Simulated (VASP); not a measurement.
# Ta3Au (Fm-3m) in VASP: notebook

Runs on Ta3Au. Level: PBEsol. Tasks: single point, relaxation of cell and atoms.

All numbers are computed with VASP 6.6.1; they aren't measurements. Logs are shortened: lines on timing, memory, paths and dates and some standing lists are left out, and cuts for length are marked.

## 1. The cell of the first run

The structure is cubic, space group Fm-3m (No. 225). The conventional cell has a = 6.490 Å, b = 6.490 Å, c = 6.490 Å, α = 90.00°, β = 90.00°, γ = 90.00°. Au (site symmetry m-3m) has 14 Ta at 2.81 to 3.25 Å within 3.7 Å. Ta (site symmetry m-3m) has 8 Ta at 2.81 Å and 6 Au at 3.25 Å within 3.7 Å. Within 3.7 Å of Ta (site symmetry -43m) lie 4 Au at 2.81 Å and 10 Ta at 2.81 to 3.25 Å.

## 2. Single point, PBEsol

The input, INCAR:

```
PREC     = Accurate       # precision mode
ENCUT    = 520            # plane-wave cutoff, eV
EDIFF    = 1E-6           # SCF threshold, eV
ISMEAR   = 1              # smearing method
SIGMA    = 0.05           # smearing width, eV
LREAL    = False          # projectors in reciprocal space
LASPH    = True           # aspherical terms in the spheres
NELM     = 80             # most SCF steps
ALGO     = Normal         # electronic algorithm
ISIF     = 2              # what is computed and relaxed
LWAVE    = False          # write WAVECAR
LCHARG   = False          # write CHGCAR
GGA      = PS             # functional
NBANDS   = 30             # bands
```

The input, KPOINTS:

```
regular mesh
0
Gamma
  7 7 7
```

The input, POSCAR:

```
Ta3Au
1.0
    0.0000000000      3.2450762403      3.2450762403
    3.2450762403      0.0000000000      3.2450762403
    3.2450762403      3.2450762403      0.0000000000
Au Ta
1 3
Direct
    0.0000000000      0.0000000000      0.0000000000
    0.5000000000      0.5000000000      0.5000000000
    0.2500000000      0.2500000000      0.2500000000
    0.7500000000      0.7500000000      0.7500000000
```

Potentials or basis: VASP PAW PBE potentials, release 64 (Au, Ta_pv).

The run is started by

```bash
> cat potpaw_PBE.64/Au/POTCAR potpaw_PBE.64/Ta_pv/POTCAR > POTCAR
> mpirun -np 1 vasp_std > vasp.out
```

OUTCAR:

```text
PREC = Accurate
   ENCUT = 520
   EDIFF = 1E-6
   ISMEAR = 1
   LREAL = False
   LASPH = True
   NELM = 80
   ISIF = 2
   GGA = PS

 ion  position               nearest neighbor table
   1  0.000  0.000  0.000-   4 2.81   4 2.81   4 2.81   3 2.81   4 2.81   3 2.81   3 2.81   3 2.81
                             2 3.25   2 3.25   2 3.25   2 3.25   2 3.25   2 3.25
   2  0.500  0.500  0.500-   3 2.81   3 2.81   3 2.81   3 2.81   4 2.81   4 2.81   4 2.81   4 2.81
                             1 3.25   1 3.25   1 3.25   1 3.25   1 3.25   1 3.25
   3  0.250  0.250  0.250-   1 2.81   1 2.81   1 2.81   1 2.81   2 2.81   2 2.81   2 2.81   2 2.81
                             4 3.25   4 3.25   4 3.25   4 3.25   4 3.25   4 3.25
   4  0.750  0.750  0.750-   2 2.81   2 2.81   2 2.81   1 2.81   2 2.81   1 2.81   1 2.81   1 2.81
                             3 3.25   3 3.25   3 3.25   3 3.25   3 3.25   3 3.25

  LATTYP: Found a face centered cubic cell.
 ALAT       =     6.4901524806

  Lattice vectors:

 A1 = (   0.0000000000,   3.2450762403,   3.2450762403)
 A2 = (   3.2450762403,   0.0000000000,   3.2450762403)
 A3 = (   3.2450762403,   3.2450762403,   0.0000000000)

Analysis of symmetry for initial positions (statically):
=====================================================================
 Subroutine PRICEL returns:
 Original cell was already a primitive cell.

 Routine SETGRP: Setting up the symmetry group for a
 face centered cubic supercell.

 Subroutine GETGRP returns: Found 48 space group operations
 (whereof 48 operations were pure point group operations)
 out of a pool of 48 trial point group operations.

The static configuration has the point symmetry O_h .

Analysis of symmetry for dynamics (positions and initial velocities):
=====================================================================
 Subroutine PRICEL returns:
 Original cell was already a primitive cell.

 Routine SETGRP: Setting up the symmetry group for a
 face centered cubic supercell.

 Subroutine GETGRP returns: Found 48 space group operations
 (whereof 48 operations were pure point group operations)
 out of a pool of 48 trial point group operations.

The dynamic configuration has the point symmetry O_h .

 Subroutine INISYM returns: Found 48 space group operations
 (whereof 48 operations are pure point group operations),
 and found     1 'primitive' translations

----------------------------------------------------------------------------------------

                                     Primitive cell

  volume of cell :      68.3447

  direct lattice vectors                    reciprocal lattice vectors
     0.000000000  3.245076240  3.245076240    -0.154079585  0.154079585  0.154079585
     3.245076240  0.000000000  3.245076240     0.154079585 -0.154079585  0.154079585
     3.245076240  3.245076240  0.000000000     0.154079585  0.154079585 -0.154079585

  length of vectors
     4.589230830  4.589230830  4.589230830     0.266873669  0.266873669  0.266873669

  position of ions in fractional coordinates (direct lattice)
     0.000000000  0.000000000  0.000000000
     0.500000000  0.500000000  0.500000000
     0.250000000  0.250000000  0.250000000
     0.750000000  0.750000000  0.750000000

  ion indices of the primitive-cell ions
   primitive index   ion index
                 1           1
                 2           2
                 3           3
                 4           4

----------------------------------------------------------------------------------------

 KPOINTS: regular mesh

Automatic generation of k-mesh.
 Grid dimensions read from file:
 generate k-points for:    7    7    7

 Generating k-lattice:

  Cartesian coordinates                     Fractional coordinates (reciprocal lattice)
    -0.022011369  0.022011369  0.022011369     0.142857143  0.000000000  0.000000000
     0.022011369 -0.022011369  0.022011369     0.000000000  0.142857143  0.000000000
     0.022011369  0.022011369 -0.022011369     0.000000000  0.000000000  0.142857143

  Length of vectors
     0.038124810  0.038124810  0.038124810

  Shift w.r.t. Gamma in fractional coordinates (k-lattice)
     0.000000000  0.000000000  0.000000000

 Subroutine IBZKPT returns following result:
 ===========================================

 Found     20 irreducible k-points:

 Following reciprocal coordinates:
            Coordinates               Weight
  0.000000  0.000000  0.000000      1.000000
  0.142857  0.000000  0.000000      8.000000
  0.285714  0.000000  0.000000      8.000000
  0.428571  0.000000  0.000000      8.000000
  0.142857  0.142857  0.000000      6.000000
  0.285714  0.142857  0.000000     24.000000
[... 12 lines left out ...]
 -0.428571  0.428571  0.142857     24.000000
 -0.285714  0.428571  0.142857     24.000000
   k-points           NKPTS =     20   k-points in BZ     NKDIM =     20   number of bands    NBANDS=     30
   number of dos      NEDOS =    301   number of ions     NIONS =      4
   total plane-waves  NPLWV =  46656
   dimension x,y,z NGX =    36 NGY =   36 NGZ =   36
   dimension x,y,z NGXF=    72 NGYF=   72 NGZF=   72
   ions per type =               1   3
   NGX,Y,Z   is equivalent  to a cutoff of  13.04, 13.04, 13.04 a.u.
   NGXF,Y,Z  is equivalent  to a cutoff of  26.08, 26.08, 26.08 a.u.
 SYSTEM =  unknown system
   PREC   = accura    normal or accurate (medium, high low for compatibility)
   ISTART =      0    job   : 0-new  1-cont  2-samecut
   ICHARG =      2    charge: 1-file 2-atom 10-const
   ISPIN  =      1    spin polarized calculation?
   LNONCOLLINEAR =      F non collinear calculations
   LSORBIT =      F    spin-orbit coupling
   LASPH  =      T    aspherical Exc in radial PAW
   ENCUT  =  520.0 eV  38.22 Ry    6.18 a.u.   8.53  8.53  8.53*2*pi/ulx,y,z
   NELM   =     80;   NELMIN=  2; NELMDL= -5     # of ELM steps
   EDIFF  = 0.1E-05   stopping-criterion for ELM
   LREAL  =      F    real-space projection
   EDIFFG = 0.1E-04   stopping-criterion for IOM
   NSW    =      0    number of steps for IOM
   IBRION =     -1    ionic relax: 0-MD 1-quasi-New 2-CG
   NFREE  =      0    steps in history (QN), initial steepest desc. (CG)
   ISIF   =      2    stress and relaxation
   ISYM   =      2    0-nonsym 1-usesym 2-fastsym
   POTIM  = 0.5000    time-step for ionic-motion
   TEBEG  =    0.0;   TEEND  =   0.0 temperature during run
   PSTRESS=    0.0 pullay stress
   NELECT =      44.0000    total number of electrons
   NUPDOWN=      -1.0000    fix difference up-down
   EMIN   =  10.00;   EMAX   =-10.00  energy-range for DOS
   EFERMI =   0.00;   METHOD = LEGACY
   ISMEAR =     1;   SIGMA  =   0.05  broadening in eV -4-tet -1-fermi 0-gaus
   EFERMI_NEDOS =   21; number of points for ismear=-14 and -15
   IALGO  =     38    algorithm
   IMIX   =      4    mixing-type and parameters
     AMIX     =   0.40;   BMIX     =  1.00
     AMIX_MAG =   1.60;   BMIX_MAG =  1.00
  volume/ion in A,a.u.               =      17.09       115.30
  Fermi-wavevector in a.u.,A,eV,Ry     =   1.413592  2.671302 27.187747  1.998243
  Thomas-Fermi vector in A             =   2.535222
   LORBIT       =      0    0 simple, 1 ext, 2 COOP (PROOUT), +10 PAW based schemes
   GGA     = PS    functional components
   LHFCALC =     F    Hartree Fock is set to
   AEXX    =    0.0000 exact exchange contribution
   IVDW    =     0    specifies the selected vdW correction
   LEPSILON=     F    determine dielectric tensor
   LRPA    =     F    only Hartree local field effects (RPA)
 non-spin polarized calculation
 Methfessel and Paxton  Order N= 1 SIGMA  =   0.05
  energy-cutoff  :      520.00
  volume of cell :       68.34
 maximum number of plane-waves:      1865
 NGX is ok and might be reduce to    36
   NGX = 17   NGY = 17   NGZ = 17

 number of electron      44.0000000 magnetization

 Free energy of the ion-electron system (eV)
  ---------------------------------------------------
  ext. energy  EPLUGINS =         0.00000000
  ---------------------------------------------------
  free energy    TOTEN  =       -41.29001412 eV

  energy without entropy =      -41.28895339  energy(sigma->0) =      -41.28966054

 E-fermi :   7.3113     XC(G=0): -12.9913

 val. band max:        7.3043131482   @ k =  -0.4286   0.4286   0.1429
 cond. band min:       7.3285901185   @ k =  -0.2857   0.1429   0.0000
 fundamental gap:      0.0242769704
 Fermi energy:         7.3112627773

 k-point     1 :       0.0000    0.0000    0.0000
  band No.  band energies     occupation
      1     -27.1870      2.00000
      2     -27.1870      2.00000
      3     -27.1870      2.00000
      4     -27.1150      2.00000
      5     -27.1150      2.00000
      6     -27.1150      2.00000
[... 22 lines left out ...]
     29      11.7048      0.00000
     30      11.8435      0.00000

 k-point     2 :       0.1429    0.0000    0.0000
  band No.  band energies     occupation
      1     -27.2367      2.00000
      2     -27.2051      2.00000
      3     -27.2051      2.00000
      4     -27.1042      2.00000
      5     -27.1042      2.00000
      6     -27.0548      2.00000
[... 22 lines left out ...]
     29      12.0196      0.00000
     30      12.0254      0.00000

 k-point     3 :       0.2857    0.0000    0.0000
  band No.  band energies     occupation
      1     -27.2529      2.00000
      2     -27.2352      2.00000
      3     -27.2352      2.00000
      4     -27.0904      2.00000
      5     -27.0904      2.00000
      6     -27.0300      2.00000
[... 22 lines left out ...]
     29      11.6817      0.00000
     30      11.6817      0.00000

 k-point     4 :       0.4286    0.0000    0.0000
  band No.  band energies     occupation
      1     -27.2546      2.00000
      2     -27.2546      2.00000
      3     -27.2172      2.00000
      4     -27.0839      2.00000
      5     -27.0839      2.00000
      6     -27.0729      2.00000
[... 484 lines left out ...]
     29      11.5166      0.00000
     30      11.7950      0.00000

 k-point    19 :      -0.4286    0.4286    0.1429
  band No.  band energies     occupation
      1     -27.4104      2.00000
      2     -27.3322      2.00000
      3     -27.2257      2.00000
      4     -27.0657      2.00000
      5     -26.9613      2.00000
      6     -26.9536      2.00000
[... 22 lines left out ...]
     29      10.9662      0.00000
     30      11.8663      0.00000

 k-point    20 :      -0.2857    0.4286    0.1429
  band No.  band energies     occupation
      1     -27.4126      2.00000
      2     -27.2755      2.00000
      3     -27.2010      2.00000
      4     -27.1626      2.00000
      5     -26.9689      2.00000
      6     -26.9477      2.00000
[... 22 lines left out ...]
     29      11.4037      0.00000
     30      11.6417      0.00000

------------------------ aborting loop because EDIFF is reached ----------------------------------------

  FORCE on cell =-STRESS in cart. coord.  units (eV):
  Direction    XX          YY          ZZ          XY          YZ          ZX
  --------------------------------------------------------------------------------------
  -------------------------------------------------------------------------------------
  Total        1.4388630      1.4388630      1.4388630     -0.0000000      0.0000000      0.0000000
  in kB       33.7306972     33.7306972     33.7306972     -0.0000000      0.0000000      0.0000000
  external PRESSURE =      33.7306972 kB  Pullay stress =       0.0000000 kB

 VOLUME and BASIS-vectors are now :
 -----------------------------------------------------------------------------
  energy-cutoff  :      520.00
  volume of cell :       68.34
      direct lattice vectors                 reciprocal lattice vectors
     0.000000000  3.245076240  3.245076240    -0.154079585  0.154079585  0.154079585
     3.245076240  0.000000000  3.245076240     0.154079585 -0.154079585  0.154079585
     3.245076240  3.245076240  0.000000000     0.154079585  0.154079585 -0.154079585

 POSITION                                       TOTAL-FORCE (eV/Angst)
 -----------------------------------------------------------------------------------
      0.00000      0.00000      0.00000        -0.000000      0.000000      0.000000
      3.24508      3.24508      3.24508        -0.000000      0.000000      0.000000
      1.62254      1.62254      1.62254        -0.000000     -0.000000     -0.000000
      4.86761      4.86761      4.86761         0.000000      0.000000      0.000000
 -----------------------------------------------------------------------------------
    total drift:                                0.000000      0.000000      0.000000

  FREE ENERGIE OF THE ION-ELECTRON SYSTEM (eV)
  ---------------------------------------------------
  free  energy   TOTEN  =       -41.2900141198 eV

  energy  without entropy=      -41.2889533851  energy(sigma->0) =      -41.28966054
```

Run time: 24 s. Hardware: 1 thread of Intel Xeon Platinum 8559C (Emerald Rapids), shared host; peak memory 0.21 GiB.

Results:

```yaml
Free_energy: -41.2900 eV
Pressure: 3.4 GPa
Band_gap_on_the_k_mesh: zero (band 22 reaches 7.67 eV, above the bottom of band 23 at 6.72 eV)
```

Levels at points of the mesh, in eV from the Fermi level:
| k point | band 19 | band 20 | band 21 | band 22 | band 23 | band 24 | band 25 | band 26 |
| --- | --- | --- | --- | --- | --- | --- | --- | --- |
| (0.00, 0.00, 0.00) | -1.29 | -1.29 | -0.58 | -0.58 | -0.58 | 3.91 | 4.19 | 4.19 |

Caveat: the PAW data sets were made with another functional, which shifts forces and pressure a little; spin-orbit coupling is left out, which moves the levels of the heavy elements.

## 3. Single point, PBEsol

This run uses another cell than the first one, of 17.35 Å³/atom, 1.015 times its volume.

The input, INCAR:

```
PREC = Accurate ; ENCUT = 520
EDIFF = 1E-6 ; ISMEAR = 1
SIGMA = 0.05 ; LREAL = F
LASPH = T ; NELM = 80
ALGO = Normal ; ISIF = 2
LWAVE = F ; LCHARG = F
GGA = PS ; NBANDS = 30
```

KPOINTS is that of step 2.

The input, POSCAR:

```
Ta3Au
1.0
    0.0000000000      3.2614657923      3.2614657923
    3.2614657923      0.0000000000      3.2614657923
    3.2614657923      3.2614657923      0.0000000000
Au Ta
1 3
Direct
    0.0000000000      0.0000000000      0.0000000000
    0.5000000000      0.5000000000      0.5000000000
    0.2500000000      0.2500000000      0.2500000000
    0.7500000000      0.7500000000      0.7500000000
```

Potentials or basis: VASP PAW PBE potentials, release 64 (Au, Ta_pv).

The run is started by

```bash
> cat potpaw_PBE.64/Au/POTCAR potpaw_PBE.64/Ta_pv/POTCAR > POTCAR
> mpirun -np 1 vasp_std > vasp.out
```

Wall time 24 s (1 thread of Intel Xeon Platinum 8559C (Emerald Rapids), shared host); peak memory 0.21 GiB.

The run converged. Its results:

| Quantity | Value |
| --- | --- |
| Free energy | -41.3014 eV |
| Pressure | 0.0 GPa |
| Band gap on the k mesh | zero (band 22 reaches 7.49 eV, above the bottom of band 23 at 6.57 eV) |

Levels at points of the mesh, in eV from the Fermi level:
```
           k point  band 20  band 21  band 22  band 23  band 24  band 25
(0.00, 0.00, 0.00)    -1.27    -0.57    -0.57    -0.57     3.81     4.13
```

Caveat: the PAW data sets were made with another functional, which shifts forces and pressure a little; spin-orbit coupling is left out, which moves the levels of the heavy elements.

## 4. Single point, PBEsol

This run uses another cell than the first one, of 17.61 Å³/atom, 1.030 times its volume.

The input, INCAR:

```
SYSTEM = Ta3Au
PREC = Accurate ; ENCUT = 520
EDIFF = 1E-6 ; ISMEAR = 1
SIGMA = 0.05 ; LREAL = .FALSE.
LASPH = .TRUE. ; NELM = 80
ALGO = Normal ; ISIF = 2
LWAVE = .FALSE. ; LCHARG = .TRUE.
GGA = PS ; LELF = .TRUE.
LVHAR = .TRUE. ; NBANDS = 30
```

The input, KPOINTS:

```
regular mesh
0
G
  7 7 7
  0 0 0
```

The input, POSCAR:

```
Ta3Au
1.0
    0.0000000000      3.2776922574      3.2776922574
    3.2776922574      0.0000000000      3.2776922574
    3.2776922574      3.2776922574      0.0000000000
Au Ta
1 3
Direct
    0.0000000000      0.0000000000      0.0000000000
    0.5000000000      0.5000000000      0.5000000000
    0.2500000000      0.2500000000      0.2500000000
    0.7500000000      0.7500000000      0.7500000000
```

The run is started by

```bash
> cat potpaw_PBE.64/Au/POTCAR potpaw_PBE.64/Ta_pv/POTCAR > POTCAR
> mpirun -np 1 vasp_std > vasp.out
```

Run time: 24 s. Hardware: 1 thread of Intel Xeon Platinum 8559C (Emerald Rapids), shared host; peak memory 0.22 GiB.

It converged, with:

| Property | Result |
| --- | --- |
| Free energy | -41.2920 eV |
| Pressure | -3.0 GPa |
| Band gap on the k mesh | zero (band 22 reaches 7.31 eV, above the bottom of band 23 at 6.41 eV) |

Levels at points of the mesh, in eV from the Fermi level:
```tsv
k point	band 20	band 21	band 22	band 23	band 24	band 25
(0.00, 0.00, 0.00)	-1.25	-0.56	-0.56	-0.56	3.71	4.07
```

Caveat: the PAW data sets were made with another functional, which shifts forces and pressure a little; spin-orbit coupling is left out, which moves the levels of the heavy elements.

## 5. Relaxation of cell and atoms, PBEsol

This run uses another cell than the first one, of 17.35 Å³/atom, 1.015 times its volume.

The input, INCAR:

```
PREC = Accurate
ENCUT = 600
EDIFF = 1E-7
ISMEAR = 1
SIGMA = 0.05
LREAL = False
LASPH = True
NELM = 100
ALGO = Normal
ISIF = 3
LWAVE = False
LCHARG = False
GGA = PS
IBRION = 2
NSW = 80
EDIFFG = -0.02
```

The input, KPOINTS:

```
regular mesh
0
Gamma
  7 7 7
```

The input, POSCAR:

```
Ta3Au
1.0
    0.0000000000      3.2614657923      3.2614657923
    3.2614657923      0.0000000000      3.2614657923
    3.2614657923      3.2614657923      0.0000000000
Au Ta
1 3
Direct
    0.0000000000      0.0000000000      0.0000000000
    0.5000000000      0.5000000000      0.5000000000
    0.2500000000      0.2500000000      0.2500000000
    0.7500000000      0.7500000000      0.7500000000
```

The run is started by

```bash
> cat potpaw_PBE.64/Au/POTCAR potpaw_PBE.64/Ta_pv/POTCAR > POTCAR
> mpirun -np 1 vasp_std > vasp.out
```

It took 46 s on 1 thread of Intel Xeon Platinum 8375C at 2.90GHz (Ice Lake), shared host; peak memory 0.25 GiB.

The run converged. Its results:

* Free energy: -41.3020 eV
* Pressure after relaxing: 0.1 GPa
* Band gap on the k mesh: zero (band 22 reaches 7.49 eV, above the bottom of band 23 at 6.57 eV)

Final structure:
```xyz
4
Lattice="0.0000 3.2615 3.2615 3.2615 0.0000 3.2615 3.2615 3.2615 0.0000" Properties=species:S:1:pos:R:3 pbc="T T T"
Au    0.0000    0.0000    0.0000
Ta    3.2615    3.2615    3.2615
Ta    1.6307    1.6307    1.6307
Ta    4.8922    4.8922    4.8922
```

Levels at points of the mesh, in eV from the Fermi level:
| k point | band 18 | band 19 | band 20 | band 21 | band 22 | band 23 | band 24 | band 25 | band 26 |
| --- | --- | --- | --- | --- | --- | --- | --- | --- | --- |
| (0.00, 0.00, 0.00) | -2.48 | -1.27 | -1.27 | -0.57 | -0.57 | -0.57 | 3.81 | 4.13 | 4.13 |

Caveat: the relaxation stopped at its first step, so nothing moved; the PAW data sets were made with another functional, which shifts forces and pressure a little; spin-orbit coupling is left out, which moves the levels of the heavy elements.

## 6. Overview

```csv
task,cell,cutoff (eV),gap on the mesh (eV),pressure (GPa)
single point,"a = 4.589 Å, angles 60.0°, 4 atoms",520,none,3.4
single point,"a = 4.612 Å, angles 60.0°, 4 atoms",520,none,0.0
single point,"a = 4.635 Å, angles 60.0°, 4 atoms",520,none,-3.0
relaxation of cell and atoms,"relaxed from a = 4.612 Å, angles 60.0°, 4 atoms",600,none,0.1
```

Alike in all rows: level PBEsol; potentials or basis VASP PAW PBE potentials, release 64 (Au, Ta_pv); no spin polarisation; k mesh 7 × 7 × 7; smearing methfessel-paxton 0.05 eV.

Caveats: the PAW data sets were made with another functional, which shifts forces and pressure a little; spin-orbit coupling is left out, which moves the levels of the heavy elements; the relaxation stopped at its first step, so nothing moved (some runs).

Total energies depend on the potentials used, so only differences within one code and one set of settings carry meaning.
